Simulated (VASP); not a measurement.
VASP ran on this input.

### INCAR
```
SYSTEM = Au
PREC = Accurate
ENCUT = 400
EDIFF = 1E-6
NELM = 25
ALGO = VeryFast
LREAL = .FALSE.
LASPH = .TRUE.
ISMEAR = 1
SIGMA = 0.1
GGA = PE
LMAXMIX = 6
LWAVE = .FALSE.
LCHARG = .FALSE.
ISIF = 2
HFSCREEN = 0.2
AEXX = 0.25
LHFCALC = .TRUE.
PRECFOCK = Fast
ISYM = 3
```

File KPOINTS:
```
Automatic mesh
0
Gamma
2 2 2
0 0 0
```

POSCAR:
```
Au
1
    0.0000000000     2.0400000000     2.0400000000
    2.0400000000     0.0000000000     2.0400000000
    2.0400000000     2.0400000000     0.0000000000
Au
1
Direct
  0.0000000000   0.0000000000   0.0000000000
```

POTCAR, in this order: Au (PBE.64 set). Program: vasp_std.

What VASP printed:

### standard output
```
 POSCAR found type information on POSCAR Au
 POSCAR found :  1 types and       1 ions
 Reading from existing POTCAR
 Reading from existing POTCAR
 LDA part: xc-table for (Slater+PW92), standard interpolation
 POSCAR, INCAR and KPOINTS ok, starting setup
 WAVECAR not read
 entering main loop
       N       E                     dE             d eps       ncg     rms          rms(c)
RMM:   1    -0.226928885092E+04   -0.22693E+04   -0.33881E+03    27   0.770E+02
RMM:   2    -0.234105222893E+04   -0.71763E+02   -0.81250E+02    27   0.226E+02
RMM:   3    -0.236089165197E+04   -0.19839E+02   -0.14255E+02    27   0.789E+01
RMM:   4    -0.236466755385E+04   -0.37759E+01   -0.26242E+01    27   0.397E+01
RMM:   5    -0.236334901325E+04    0.13185E+01   -0.22960E+00    27   0.130E+01
RMM:   6    -0.236334116310E+04    0.78501E-02   -0.59927E-01    27   0.580E+00
RMM:   7    -0.236332502382E+04    0.16139E-01   -0.50824E-01    27   0.320E+00
RMM:   8    -0.236333856753E+04   -0.13544E-01   -0.48573E-01    27   0.233E+00
RMM:   9    -0.236334196335E+04   -0.33958E-02   -0.61718E-01    68   0.192E+00
RMM:  10    -0.236337553804E+04   -0.33575E-01   -0.53397E-01    73   0.152E+00
RMM:  11    -0.236337511296E+04    0.42507E-03   -0.53548E-01    74   0.145E+00
RMM:  12    -0.236337444663E+04    0.66633E-03   -0.53306E-01    70   0.148E+00    0.266E+01
RMM:  13     0.406752756598E+02    0.24040E+04   -0.24325E+01   108   0.498E+01    0.968E+00
RMM:  14     0.400792516083E+02   -0.59602E+00   -0.21161E+00   107   0.134E+01    0.367E+00
RMM:  15     0.404685949553E+02    0.38934E+00   -0.50553E-01    93   0.486E+00    0.215E+00
RMM:  16     0.405838069566E+02    0.11521E+00   -0.36490E-01    73   0.227E+00    0.277E+00
RMM:  17     0.410101696921E+02    0.42636E+00   -0.63803E-01    84   0.477E+00    0.125E+00
RMM:  18     0.405126912268E+02   -0.49748E+00   -0.41380E-01    87   0.370E+00    0.176E+00
RMM:  19     0.409724958574E+02    0.45980E+00   -0.59207E-01    81   0.427E+00    0.131E+00
RMM:  20     0.405135893292E+02   -0.45891E+00   -0.41077E-01    87   0.366E+00    0.161E+00
RMM:  21     0.409878399849E+02    0.47425E+00   -0.60627E-01    83   0.442E+00    0.143E+00
RMM:  22     0.405121125675E+02   -0.47573E+00   -0.41445E-01    87   0.372E+00    0.150E+00
RMM:  23     0.409822175179E+02    0.47010E+00   -0.60017E-01    83   0.435E+00    0.145E+00
RMM:  24     0.405124663409E+02   -0.46975E+00   -0.41352E-01    87   0.371E+00    0.149E+00
RMM:  25     0.409851266974E+02    0.47266E+00   -0.60296E-01    83   0.438E+00

 -----------------------------------------------------------------------------
|                                                                             |
|           W    W    AA    RRRRR   N    N  II  N    N   GGGG   !!!           |
|           W    W   A  A   R    R  NN   N  II  NN   N  G    G  !!!           |
|           W    W  A    A  R    R  N N  N  II  N N  N  G       !!!           |
|           W WW W  AAAAAA  RRRRR   N  N N  II  N  N N  G  GGG   !            |
|           WW  WW  A    A  R   R   N   NN  II  N   NN  G    G                |
|           W    W  A    A  R    R  N    N  II  N    N   GGGG   !!!           |
|                                                                             |
|     The electronic self-consistency was not achieved in the given           |
|     number of steps (NELM). The forces and other quantities evaluated       |
|     might not be reliable so examine the results carefully. If you find     |
|     spurious results, we suggest increasing NELM, if you were close to      |
|     convergence or switching to a different ALGO or adjusting the           |
|     density mixing parameters otherwise.                                    |
|                                                                             |
 -----------------------------------------------------------------------------

   1 F= 0.40985127E+02 E0= 0.40988719E+02  d E =-.107770E-01
```

File OUTCAR:
```
------------------------ aborting loop EDIFF was not reached (unconverged)  ----------------------------
  FORCE on cell =-STRESS in cart. coord.  units (eV):
  Direction    XX          YY          ZZ          XY          YZ          ZX
  --------------------------------------------------------------------------------------
  Total      -26.5836220    -26.5836220    -26.5836220      0.0000000      0.0000000     -0.0000000
  in kB    -2508.4430056  -2508.4430056  -2508.4430056      0.0000000      0.0000000     -0.0000000
  external PRESSURE =   -2508.4430056 kB  Pullay stress =       0.0000000 kB
  volume of cell :       16.98
      direct lattice vectors                 reciprocal lattice vectors
     0.000000000  2.040000000  2.040000000    -0.245098039  0.245098039  0.245098039
     2.040000000  0.000000000  2.040000000     0.245098039 -0.245098039  0.245098039
     2.040000000  2.040000000  0.000000000     0.245098039  0.245098039 -0.245098039
 POSITION                                       TOTAL-FORCE (eV/Angst)
 -----------------------------------------------------------------------------------
      0.00000      0.00000      0.00000         0.000000     -0.000000      0.000000
 -----------------------------------------------------------------------------------
    total drift:                               -0.000001      0.000002      0.000003
  FREE ENERGIE OF THE ION-ELECTRON SYSTEM (eV)
  ---------------------------------------------------
  free  energy   TOTEN  =        40.9851266974 eV

  energy  without entropy=       40.9959037085  energy(sigma->0) =       40.98871903

  exchange ACFDT corr.  =        -0.11913298  see jH, gK, PRB 81, 115126
```
(Selected blocks of OUTCAR.)

Read the log: what went wrong, and how is it fixed?

The cause: a hybrid functional was run with ALGO = VeryFast. Convergence was not reached. Against the same run with ALGO = Normal, the energy per atom (σ→0) goes up by 41.453 eV/atom; the pressure drops by 302.84 GPa. To mend it, set ALGO = Normal.

The mended run (HSE06 screened hybrid, plane waves, VASP's PBE PAW potentials (set 64)) converges, and its OSZICAR ends with
```
   1 F= -.46756838E+00 E0= -.46412993E+00  d E =-.103154E-01
```

The compound is Au in the fcc structure. The cell was not relaxed at this level. The 2×2×2 k-mesh is far too coarse for a metal: the mended run is converged in its electronic steps only, and its energy and pressure are not usable values for gold.
